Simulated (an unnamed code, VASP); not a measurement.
# Cross-check of LiAlF4 between VASP and the unnamed code, part 2 of 2

One calculation is typed for both programs; each brings its own data sets. How far apart do they land? The cell is generated by rule, not measured, and may not be a known phase. The two relaxations start from unlike cells of this crystal (the structure described is the unnamed code's start), so only their ends are compared.

VASP 6.6.1 and the unnamed code.

So far: Set-up; VASP: relaxation of cell and atoms, PBEsol.

The structure was built from a prototype and need not be the compound's stable phase.

## Step 3: unnamed code: relaxation of cell and atoms, PBEsol

Level of this step: the unnamed code beside VASP: Kohn-Sham DFT, plane waves, PBEsol (unnamed code).

The unnamed code runs on its default PAW (the set named soft_2) files.

Its own start cell and the same functional and mesh now go to the unnamed code, which takes its cutoff from its data sets.

Input file input.yaml:

```yaml
crystal:
  lattice:
    - [3.5663032145, 0.0, 0.0]
    - [0.0, 3.5663032145, 0.0]
    - [0.0, 0.0, 6.060049296]
  atoms:
    - { symbol: Li, position: [0.3644961438, 0.4002809538, 0.5] }
    - { symbol: Al, position: [0.0044749141, 0.0032931473, 0.0] }
    - { symbol: F, position: [0.5059807299, 0.0017028228, 0.0] }
    - { symbol: F, position: [0.0023138916, 0.5044012968, 0.0] }
    - { symbol: F, position: [0.0174244153, 0.0128228533, 0.2953455764] }
    - { symbol: F, position: [0.0174244153, 0.0128228533, 0.7046544236] }
kpoints:
  mp_grid: { grid: [6, 6, 4] }
hamiltonian:
  xc: pbesol
scf:
  occupations: { method: fixed }
output:
  forces: true
  stress: true
  eigenvalues: true
relax:
  adjacent_minimum: "off"
  f_tol: 0.002
  max_steps: 120
  cell: { stress_tol: 0.03 }
```

On the command line:

```console
$ dft run input.yaml --threads 8 --pin off --max-ram 14336MiB --backend cpu --events-out ev --progress --plain --runs-dir out
```

Numbers of over 12 decimals in the logs are rounded to 6 here.

Output:

```text
Engine: dft, aarch64-unknown-linux-gnu
Pseudopotentials: kind: paw
Pseudopotential: Li, paw, valence charge 3, recommended cutoff 420 eV (normal), Li.paw
Pseudopotential: Al, paw, valence charge 3, recommended cutoff 420 eV (normal), Al.paw
Pseudopotential: F, paw, valence charge 7, recommended cutoff 420 eV (normal), F.paw
Functional definition: PBEsol
  exchange = pbesol_x
  correlation = pbesol_c
Crystal: 6 atoms, lattice volume = 77.075 Å³
Basis set: ecut = 420 eV, 1513 PW (Γ), exchange–correlation on 48×48×90 points (8 copies of the dense FFT grid, shifted against one another)
Bands: 23, of which v1, the nominal top of the filled ones, is band 17 counted from 1 (16 counted from 0)
Symmetry: 2 space group operations
Space group: Pm (ITA 6), of the structure as read, at distance tolerance 4.3e-5 Å
k-points: 60 of 144 (time reversal used)
Non-local potential: Li, projectors of the file, l = 0: 3, l = 1: 2, l = 2: 1
Non-local potential: Al, projectors of the file, l = 0: 2, l = 1: 2, l = 2: 1
Non-local potential: F, projectors of the file, l = 0: 2, l = 1: 2, l = 2: 1
PAW form: soft (Blöchl's): semilocal exchange-correlation on the pseudo side does not see the compensation charge
PAW frozen core: Al, regenerated for the run's functional, and the local potential with it (the file was generated under x = pbe(κ = 0.804, μ = 0.219515), c = pbe(β = 0.066725))
PAW frozen core: F, regenerated for the run's functional, and the local potential with it (the file was generated under x = pbe(κ = 0.804, μ = 0.219515), c = pbe(β = 0.066725))
PAW one-centre angular grid: Li, 110 points (default); XC on 64 Gauss nodes
PAW one-centre angular grid: Al, 110 points (default); XC on 64 Gauss nodes
PAW one-centre angular grid: F, 110 points (default); XC on 64 Gauss nodes
Initial density: superposition of atomic densities (neutral atoms: chi_scale 0, normalization atom), corrected by the library's trained network
Initial wavefunctions: pseudopotential atomic-orbital guess
Functional: x = pbesol(κ = 0.804, μ = 0.123457), c = pbesol(β = 0.046)
SCF iter   1: F=—  HF=-3937.154008 eV  |F-HF|=—  |Δ(HF+E_count)|=         —  Δρ=1.15e-2  dr2=5.88e-2  ethr=1.77e-3  ⟨swp⟩=4.9  Hψ=5982  notcnv=0  defer=230
preconditioner: auto → none  [insulator: Δε(μ)=5.868 eV  Ē_g=18.050 eV  n_scr=16 (ndim 8)  ℏωp=23.9 eV  f_vac=0.242  ε∞_Penn≈2.8]
SCF iter   2: F=—  HF=-3937.137143 eV  |F-HF|=—  |Δ(HF+E_count)|=   1.69e-2  Δρ=3.92e-3  dr2=6.43e-3  ethr=1.73e-4  ⟨swp⟩=2.0  Hψ=2884  notcnv=0  defer=238
SCF iter   3: F=—  HF=-3937.135010 eV  |F-HF|=—  |Δ(HF+E_count)|=   2.13e-3  Δρ=5.39e-4  dr2=1.26e-4  ethr=1.89e-5  ⟨swp⟩=2.0  Hψ=2240  notcnv=0  defer=240
SCF iter   4: F=—  HF=-3937.135022 eV  |F-HF|=—  |Δ(HF+E_count)|=   1.17e-5  Δρ=3.12e-4  dr2=5.06e-5  ethr=3.70e-7  ⟨swp⟩=2.0  Hψ=2433  notcnv=0  defer=240
SCF iter   5: F=—  HF=-3937.134940 eV  |F-HF|=—  |Δ(HF+E_count)|=   8.24e-5  Δρ=5.94e-5  dr2=9.19e-7  ethr=1.49e-7  ⟨swp⟩=2.0  Hψ=2129  notcnv=0  defer=188
SCF iter   6: F=-3937.134941 eV  HF=-3937.134941 eV  |F-HF|=5.89e-8  |Δ(HF+E_count)|=   1.49e-6  Δρ=1.10e-5  dr2=3.03e-8  ethr=2.94e-10  ⟨swp⟩=11.1  Hψ=7749  notcnv=0
SCF 1 converged in 6 iterations: F = -3937.134941 eV  dr2 = 3.03e-8
  greatest PAW one-centre occupation: 0.999 electrons in one spin orbital (limit 2), on the Li atom at site 0 (counted from 0), in its partial waves of l = 0
relax step   1: F+E_penalty+E_count = -3937.13494128 eV  Δ(F+E_penalty+E_count) = +0.000e0 eV  max|allowed force component| = 6.218e-1 eV/Å  Δτ_max = 0.0000 Å  P = +0.308 GPa  Ω = 77.075 Å³  (6 SCF iters, dr2 threshold 1.00e-7 eV, accepted)
[...]
relax step  13: F+E_penalty+E_count = -3937.71920192 eV  Δ(F+E_penalty+E_count) = -2.089e-3 eV  max|allowed force component| = 4.468e-4 eV/Å  Δτ_max = 0.0000 Å  P = +0.022 GPa  Ω = 79.568 Å³  stress off target by 3.32e-2 GPa  SCF on the basis re-selected at this cell (its energy is not comparable with the rows above)  (7 SCF iters)
[...]
relax step  14: F+E_penalty+E_count = -3937.71904625 eV  Δ(F+E_penalty+E_count) = +1.557e-4 eV  max|allowed force component| = 1.498e-4 eV/Å  Δτ_max = 0.0015 Å  P = +0.002 GPa  Ω = 79.607 Å³  energy of the carried Pulay correction = -1.593e-4 eV  (5 SCF iters, dr2 threshold 2.76e-9 eV, accepted)
[...]
relax step  15: F+E_penalty+E_count = -3937.71918142 eV  Δ(F+E_penalty+E_count) = -1.352e-4 eV  max|allowed force component| = 1.439e-4 eV/Å  Δτ_max = 0.0000 Å  P = +0.003 GPa  Ω = 79.607 Å³  stress off target by 5.23e-3 GPa  SCF on the basis re-selected at this cell (its energy is not comparable with the rows above)  (6 SCF iters)
basis re-selected at this cell: Δ(F+E_penalty+E_count) = -1.352e-4 eV, ΔP = +0.001 GPa vs the last step (what re-selecting the basis moved, of the pressure what is left beyond the Pulay correction that the steps carried, after the strain that the cell walked since its last selection, with what the two solves' SCF thresholds leave and, on support functions, any second-order correction that the steps lacked; it is no m [...]
SCF converged after 6 iterations
Free energy (F): -3937.719181 eV
Harris-Foulkes:  -3937.719181 eV  (|F-HF|=2.73e-12)
Internal energy: -3937.719181 eV  (E = F + TS)
E sigma→0 (E₀):  -3937.719181 eV
Fermi energy:    -0.749310 eV
--- Per-component energies (eV) ---
  E_band       = -322.551171
  E_kinetic    = 877.955151
  E_local      = -3222.372892  (includes V_loc(G=0)·N_el)
  E_nonlocal   = 271.544240
  E_hartree    = 1240.726877
  E_xc         = -366.010748
  E_vxc        = -450.501865  (∫ρ·V_xc dr)
  E_paw        = -1250.643888  (= ΣΔE_a)
  E_vpaw       = -280.637838  (= ΣTr[D̂ρ^β])
  E_aug_tail   = 0.008310  (compensation charges beyond the density's cutoff)
  E_ewald      = -1489.115141
  E_core_change = 0.188910  (= ΣΔE_core)
  E_smearing   = -0.000000  (= −TS)
  E_closure    = -0.000000  (closes the sum)
  Σ components = -3937.719181   (vs F -3937.719181, Δ=0.00e0)
--- Forces (eV/Å), atoms counted from 1 ---
  atom   1  Li    -0.00001748     0.00008395    -0.00000000
  atom   2  Al    -0.00001609    -0.00011968     0.00000000
  atom   3  F      0.00001213     0.00007587     0.00000000
  atom   4  F     -0.00003143    -0.00000545    -0.00000000
  atom   5  F      0.00000892     0.00005519    -0.00013308
  atom   6  F      0.00000892     0.00005519     0.00013308
  max |Σ_I F_I| component: 1.45e-4 eV/Å
--- Stress (GPa, compression-positive) ---
        0.005226       0.000011       0.000000
        0.000011       0.000768       0.000000
        0.000000       0.000000       0.002926
  P = ⅓ Tr σ = 0.0030 GPa (0.030 kbar)
--- Band table (eV; the first three rows and the last of 60) ---
  k-point 0: bands = [... 13 lower, -1.6644, -1.5651, -1.4788, -1.4055, 5.6803, 9.5951, 9.7921, 13.0916, ... 2 higher]
  k-point 1: bands = [... 13 lower, -1.7332, -1.6680, -1.5441, -1.3036, 6.0040, 8.3539, 10.7861, 13.3970, ... 2 higher]
  k-point 2: bands = [... 13 lower, -1.8308, -1.6722, -1.5256, -1.2163, 6.5885, 7.4207, 11.2331, 13.3862, ... 2 higher]
  k-point 59: bands = [... 13 lower, -1.7266, -1.2935, -0.9908, -0.9611, 8.1650, 11.4167, 11.9941, 12.1803, ... 2 higher]
--- Relaxed structure (12 steps of the walk, 12 accepted, 3 SCFs on fresh bases) ---
  F+E_penalty+E_count = -3937.71918142 eV   max|allowed force component| = 1.439e-4 eV/Å   (the final SCF, on the basis selected at the relaxed cell)
  cell:  # Å, volume = 79.6073 Å³
    - [3.667580, -2.2075787415529366e-7, 0.0]
    - [-2.2075787415529366e-7, 3.549556, 0.0]
    - [0.0, 0.0, 6.115037]
  atoms:
    - { symbol: Li, position: [0.068691, 0.392265, 0.5] }
    - { symbol: Al, position: [0.068684, 0.00787625, 0.0] }
    - { symbol: F, position: [0.568684, 0.00861828, 0.0] }
    - { symbol: F, position: [0.068687, 0.508442, 0.0] }
    - { symbol: F, position: [0.068684, 0.00906124, 0.293026] }
    - { symbol: F, position: [0.068684, 0.00906124, 0.706974] }
```

Wall time 26 s (8 threads of Arm Neoverse V1, shared host); peak memory 0.55 GiB.

## Step 4: Differences

Known differences besides the potentials themselves: fixed occupations in the unnamed code, narrow Gaussian smearing in VASP; the cutoff is 420 eV in the unnamed code and 750 eV in VASP; the unnamed code makes its cores anew for this functional, VASP keeps those of its PBE data sets; the unnamed code adds a Pulay correction to the stress that steers its cell, VASP none. Total energies have different zeros and are not compared.

Both answers:

```csv
quantity,unnamed code,VASP,difference
volume (Å³),79.61,79.13,+0.60 %
"edge a after relaxation, in the typed setting (Å)",3.668,3.663,+0.13 %
"edge b after relaxation, in the typed setting (Å)",3.550,3.542,+0.23 %
"edge c after relaxation, in the typed setting (Å)",6.115,6.100,+0.25 %
```

## Step 5: Results

* difference in volume (relaxation of cell and atoms, PBEsol): 0.60 %

What this shows: The difference in volume is 0.60 % (relaxation of cell and atoms, PBEsol), within the 1.2 % picked in this series as the mark of a large difference, as far as the stopping tolerances let one tell. Such differences can come from data sets, numerical settings and the points named under the comparisons, not from the functional's error against experiment.

[Lines on the potential files, build, host, timing and source positions are cut from VASP's logs without a mark.]

[Logs are printed without paths, hosts, clocks, repeated set-up lines and the standing remarks that a program may print on its own settings, such as how far it seeks lower states.]

[Hosts, paths, dates, database ids (printed as entryN), source tags and the programs' standing remarks are cut or masked in the printed files.]

[VASP runs that did not converge can be left out without a line of their own.]
